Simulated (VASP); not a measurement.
# SiHICl₂: constrained RPA: how the levels kept from screening move one pair's Coulomb integrals

SiHICl₂, molecule in box, 5 atoms in the cell. PBE, constrained RPA for the effective Coulomb interaction; PAW potentials Cl_GW, Si_GW, I_GW, H_GW (PBE set).

Room added around the molecule (Å): 8; Target states: HOMO and LUMO; Empty bands asked for: 406; Cutoff of the response function (eV): 80.

## Input

INCAR.step1:
```
SYSTEM = SiHICl2
  ENCUT = 420
  PREC = Accurate
  ISMEAR = -1
  SIGMA = 0.02
  LASPH = .True.
  EDIFF = 1E-7
  GGA = PE
  ALGO = Normal
  NELM = 150
  LWAVE = .True.
  LCHARG = .False.
```

INCAR.step2, as INCAR.step1 but for:
```
- NELM = 150
+ NELM = 40
+ NELMIN = 12
+ NBANDS = 419
+ LOPTICS = .True.
```

INCAR.step3:
```
SYSTEM = SiHICl2
  ENCUT = 420
  PREC = Accurate
  ISMEAR = -1
  SIGMA = 0.02
  LASPH = .True.
  GGA = PE
  ALGO = CRPA
  NBANDS = 420
  ENCUTGW = 80
  PRECFOCK = Fast
  LOCALIZED_BASIS = BLOCH
  LWAVE = .False.
  LCHARG = .False.
  NTARGET_STATES = 13 14
```

INCAR.step4, as INCAR.step3 but for:
```
+ NCRPA_BANDS = 13 14
```

INCAR.step5 to INCAR.step6 change the same tag again: NCRPA_BANDS = 12 13 14 15 16, 11 12 13 14 15 16.

KPOINTS:
```
k-points
0
Gamma
  1 1 1
```

POSCAR:
```
SiHICl2
1.0
   11.4400000000      0.0000000000      0.0000000000
    0.0000000000     10.5200000000      0.0000000000
    0.0000000000      0.0000000000     11.2200000000
Cl Si I H
2 1 1 1
Direct
    0.6088111900      0.5595199700      0.6435383200
    0.6503758800      0.6195865000      0.3564616800
    0.5553321700      0.5165351700      0.4754010700
    0.3496241200      0.5633032300      0.4530392200
    0.5757080500      0.3804135000      0.4534224500
```

Commands (each step's output is kept before the next begins):
```
cat potpaw_PBE.64/Cl_GW/POTCAR potpaw_PBE.64/Si_GW/POTCAR potpaw_PBE.64/I_GW/POTCAR potpaw_PBE.64/H_GW/POTCAR > POTCAR
cp INCAR.step1 INCAR
mpirun -np 4 vasp_std > vasp.out
cp INCAR.step2 INCAR
mpirun -np 4 vasp_std > vasp.out
cp INCAR.step3 INCAR
mpirun -np 4 vasp_std > vasp.out
rm WFULL*.tmp
cp INCAR.step4 INCAR
mpirun -np 4 vasp_std > vasp.out
rm WFULL*.tmp
cp INCAR.step5 INCAR
mpirun -np 4 vasp_std > vasp.out
rm WFULL*.tmp
cp INCAR.step6 INCAR
mpirun -np 4 vasp_std > vasp.out
```

## Result

- Smallest screened Coulomb mean in the table (eV): 5.84
- Largest (eV): 5.96

The same integrals with different levels kept from screening:

| Transitions left out of the screening | Number of target states | Screened Coulomb mean (eV) | Screened exchange between states (eV) | Bare exchange between states (eV) |
|---|---|---|---|---|
| nothing | 2 | 5.84 | 0.16 | 0.27 |
| HOMO and LUMO (bands 13 to 14) | 2 | 5.84 | 0.18 | 0.27 |
| HOMO-1 to LUMO+2 (bands 12 to 16) | 2 | 5.90 | 0.18 | 0.27 |
| HOMO-2 to LUMO+2 (bands 11 to 16) | 2 | 5.96 | 0.18 | 0.27 |

Target levels:

| Band | Energy (eV) | Occupation |
|---|---|---|
| 13 | -6.32 | 1.00 |
| 14 | -1.41 | 0.00 |

Limits: another level lies only 0.06 eV from the targets, so small changes of the settings can swap it in.

VASP 6.6.1 took 261 s on 4 cores (AMD EPYC 7R13 (Zen 3)), a shared host.
